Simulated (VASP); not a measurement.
Calculation: PBEsol GGA, VASP's PBE PAW potentials (set 64) (plane waves; VASP 6.6.1).

VASP input:

File KPOINTS:
```
k-points along high-symmetry lines
15
Line-mode
Reciprocal
  0.000000   0.000000   0.000000 ! GAMMA
 -0.500000  -0.500000   0.000000 ! X

 -0.500000  -0.500000   0.000000 ! X
 -0.375000  -0.375000   0.250000 ! U

 -0.375000   0.000000   0.375000 ! K
  0.000000   0.000000   0.000000 ! GAMMA

  0.000000   0.000000   0.000000 ! GAMMA
  0.000000   0.000000   0.500000 ! L

  0.000000   0.000000   0.500000 ! L
 -0.500000  -0.250000   0.250000 ! W

 -0.500000  -0.250000   0.250000 ! W
 -0.500000  -0.500000   0.000000 ! X
```

### POSCAR
```
WSe
1
    0.0000000000     2.7942666041     2.7942666041
    2.7942666041     0.0000000000     2.7942666041
    2.7942666041     2.7942666041    -0.0000000000
W Se
1 1
Direct
  0.0000000000   0.0000000000   0.0000000000
  0.2500000000   0.2500000000   0.2500000000
```

INCAR:
```
LORBIT = 11   # lm-projected
LASPH = .True.   # aspherical one-centre terms
ISMEAR = 0
EDIFF = 1E-7
ENCUT = 400   # plane-wave cut-off (eV)
LREAL = .False.
LWAVE = .False.
GGA = PS   # PBEsol
NELM = 100   # most electronic steps
ICHARG = 11   # fixed density
LMAXMIX = 6   # l cut-off of mixed one-centre charges
SIGMA = 0.05   # width (eV)
ALGO = Normal   # blocked Davidson
PREC = Accurate
SYSTEM = WSe
LCHARG = .False.
```

POTCAR, in this order: W_sv Se (PBE.64 set). Program: vasp_std. Read from the step before: CHGCAR.

The resulting files:

OSZICAR:
```
       N       E                     dE             d eps       ncg     rms          rms(c)
DAV:   1     0.123020798760E+03    0.12302E+03   -0.91949E+03  2536   0.120E+03
DAV:   2    -0.112172687186E+02   -0.13424E+03   -0.13194E+03  3066   0.319E+02
DAV:   3    -0.155125994934E+02   -0.42953E+01   -0.42220E+01  3156   0.560E+01
DAV:   4    -0.155528729009E+02   -0.40273E-01   -0.40264E-01  2856   0.613E+00
DAV:   5    -0.155533589667E+02   -0.48607E-03   -0.48606E-03  3162   0.708E-01
DAV:   6    -0.155533713050E+02   -0.12338E-04   -0.12339E-04  2970   0.111E-01
DAV:   7    -0.155533717165E+02   -0.41152E-06   -0.41168E-06  3132   0.192E-02
DAV:   8    -0.155533717321E+02   -0.15622E-07   -0.14781E-07  2616   0.365E-03
   1 F= -.15553372E+02 E0= -.15551479E+02  d E =-.378449E-02
```

**OUTCAR**
```
 val. band max:        6.2235635256   @ k =  -0.0357  -0.0179   0.4821

 cond. band min:       6.2429918911   @ k =  -0.4286  -0.4286   0.0000



 k-point     1 :       0.0000    0.0000    0.0000
  band No.  band energies     occupation
      1     -67.5978      2.00000
      2     -31.8839      2.00000
      3     -31.8839      2.00000
      4     -31.8839      2.00000
      5      -9.1640      2.00000
      6       0.9433      2.00000
      7       0.9433      2.00000
      8       0.9433      2.00000
      9       5.7879      2.00000
     10       5.7879      2.00000
     11       6.8306      0.00000
     12      11.1569      0.00000
     13      11.1569      0.00000
     14      11.1569      0.00000

 k-point     2 :      -0.0357   -0.0357    0.0000
  band No.  band energies     occupation
      1     -67.5978      2.00000
      2     -31.8846      2.00000
      3     -31.8841      2.00000
      4     -31.8841      2.00000
      5      -9.1506      2.00000
      6       0.9067      2.00000
      7       0.9533      2.00000
      8       0.9533      2.00000
      9       5.7565      2.00000
     10       5.7988      2.00000
     11       6.9050      0.00000
     12      11.1098      0.00000
     13      11.1098      0.00000
     14      11.1637      0.00000

 k-point     3 :      -0.0714   -0.0714    0.0000
  band No.  band energies     occupation
      1     -67.5977      2.00000
      2     -31.8867      2.00000
      3     -31.8848      2.00000
      4     -31.8848      2.00000
      5      -9.1111      2.00000
      6       0.8034      2.00000
      7       0.9830      2.00000
      8       0.9830      2.00000
      9       5.6654      2.00000
     10       5.8308      2.00000
     11       7.1215      0.00000
     12      10.9667      0.00000
     13      10.9667      0.00000
     14      11.1739      0.00000

 k-point     4 :      -0.1071   -0.1071    0.0000
  band No.  band energies     occupation
      1     -67.5976      2.00000
...
```

The density is held fixed in this step, so its total energy and stress have no physical meaning. Unless said otherwise, spin-orbit coupling is left out, though it shifts the bands of the heavy elements here.

The structure was generated: WSe was put into the zinc blende type (F-43m), which need not be its known phase. It was relaxed first, which changed the volume by -37 %. The run is not spin-polarised.

The result is a metal: band 10 crosses the Fermi level between Γ and X. The "val. band max" and "cond. band min" in OUTCAR are therefore only sampled levels on either side of the Fermi level, and their difference is no band gap.
